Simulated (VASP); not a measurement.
Calculation: HSE06 screened hybrid, VASP's PBE PAW potentials (set 64) (plane waves; VASP).

VASP input:

### KPOINTS
```
K-points
0
Gamma
  1 1 1
```

**INCAR**
```
AEXX = 0.25
ALGO = Normal
EDIFF = 1E-5
ENCUT = 400
GGA = PE
HFSCREEN = 0.2
ISIF = 0
ISMEAR = 0
ISYM = 0
LASPH = T
LCHARG = F
LHFCALC = T
LMAXMIX = 4
LREAL = Auto
LWAVE = F
NELECT = 254.0
NELM = 50
NELMIN = 4
PREC = Normal
PRECFOCK = Fast
SIGMA = 0.05
SYSTEM = Ga32As31Ge
```

File POSCAR:
```
Ga32As31Ge
1
   11.5222104216     0.0000000000     0.0000000000
    0.0000000000    11.5222104216     0.0000000000
    0.0000000000     0.0000000000    11.5222104216
Ga As Ge
32 31 1
Direct
  0.5002178557   0.9998285401   0.0007034975
  0.7496761092   0.2502140623   0.0010690147
  0.7500092758   0.0006656211   0.2502583543
  0.0000179018   0.9998039763   0.0004129141
  0.2503952534   0.2497608783   0.0008216455
  0.5003037374   0.4995913217   0.0011671986
  0.7498993921   0.7497105152   0.0005467891
  0.2499283367   0.9996321693   0.2504567289
  0.5023477332   0.2514823128   0.2531059055
  0.7480317955   0.4974967534   0.2527595659
  0.4999856734   0.0004468395   0.5002615283
  0.7477484264   0.2519268456   0.4983577144
  0.7501435577   0.9995262820   0.7506279652
  0.0000417314   0.4994755944   0.0005278959
  0.2501500845   0.7496236332   0.0004207151
  0.9992278264   0.2501585012   0.2503805797
  0.2509388990   0.4997710723   0.2503877686
  0.5003428840   0.7490471353   0.2505658933
  0.0000205522   0.9996420321   0.5003545858
  0.2505707949   0.2500407787   0.5001359586
  0.5022261906   0.4972020090   0.4987453593
  0.7496551288   0.7489996814   0.4999149048
  0.2501646089   0.9997621273   0.7503269449
  0.5000008834   0.2499575358   0.7497613937
  0.7500044656   0.5000182694   0.7496256345
  0.0001667751   0.7498053016   0.2505289815
  0.9992975245   0.4998732768   0.5000398882
  0.2501288885   0.7497241064   0.5002258936
  0.0001246154   0.2496829249   0.7507310835
  0.2496447347   0.4995665132   0.7508195460
  0.5002786101   0.7498867720   0.7507888687
  0.0000119031   0.7496848582   0.7502358289
  0.6244584313   0.1250450680   0.1249353183
  0.8750499331   0.3755941178   0.1247989859
  0.8749226810   0.1251567954   0.3754638634
  0.1248611232   0.1251190189   0.1251417397
  0.3750851266   0.3745734191   0.1251303831
  0.6254061786   0.6251995540   0.1249042774
  0.8749496091   0.8750750081   0.1250726473
  0.3746354756   0.1248335025   0.3745281188
  0.8751613502   0.6253763362   0.3744188158
  0.6253814257   0.1249501671   0.6251700842
  0.8750298622   0.3746545058   0.6250808084
  0.8747371502   0.1251777852   0.8752156307
  0.1250305600   0.6249787608   0.1250678644
  0.3750133248   0.8749088604   0.1251426655
  0.1249482125   0.3751819181   0.3749141781
  0.3749681102   0.6251225237   0.3754986845
  0.6249481070   0.8752146567   0.3749379066
  0.1248962728   0.1251141973   0.6249506383
  0.3744954565   0.3755732733   0.6253815075
  0.6243559062   0.6253273671   0.6252236526
  0.8747492398   0.8749099889   0.6248475834
  0.3750346930   0.1250377168   0.8751454327
  0.6249441069   0.3751737491   0.8749435080
  0.8749822137   0.6250516653   0.8751119182
  0.1249240379   0.8750827086   0.3749442985
  0.1249466545   0.6249788203   0.6249532801
  0.3750364574   0.8749461384   0.6250457551
  0.1249367022   0.3749357494   0.8753141493
  0.3750193653   0.6248966541   0.8751756337
  0.6249154859   0.8751693388   0.8752239626
  0.1249526313   0.8750275927   0.8749886303
  0.6247369658   0.3757538011   0.3745435311
```

POTCAR, in this order: Ga As Ge (PBE.64 set). Program: vasp_gam. Read from the step before: WAVECAR.

The cell is charged, with a uniform compensating background. The supercell is sampled at Γ alone, which is coarse: total energies, forces, pressure and levels can be off, energies of defects by several tenths of an eV. Ge on an As site is an acceptor, so at charge +1 the cell holds two holes at the top of the valence band. With Γ alone, both sit in one state there, and the forces depend on this.

**Question.** Predict the energy per atom (σ→0), largest force.

**Answer.** 
```yaml
energy per atom (σ→0): -4879 meV/atom
largest_force: 0.511 eV/Å
```

File OSZICAR:
```
...
DAV:   6    -0.312273019525E+03    0.23519E-02   -0.17706E-03   360   0.683E-02    0.954E-01
DAV:   7    -0.312272268087E+03    0.75144E-03   -0.84074E-04   344   0.416E-02    0.525E-01
DAV:   8    -0.312272063771E+03    0.20432E-03   -0.45396E-04   352   0.246E-02    0.287E-01
DAV:   9    -0.312272019360E+03    0.44411E-04   -0.26802E-04   344   0.152E-02    0.157E-01
DAV:  10    -0.312272017113E+03    0.22464E-05   -0.16983E-04   248   0.109E-02    0.882E-02
DAV:  11    -0.312272022543E+03   -0.54297E-05   -0.10944E-04   232   0.918E-03    0.487E-02
DAV:  12    -0.312272026647E+03   -0.41036E-05   -0.63398E-05   200   0.688E-03
   1 F= -.31227203E+03 E0= -.31227002E+03  d E =-.401307E-02
```

The cell is a supercell with a defect, built from GaAs (zinc blende): Ge_As, charge +1. The cell's shape comes from a PBE relaxation. The run is not spin-polarised, so no state with unpaired spins was tried.
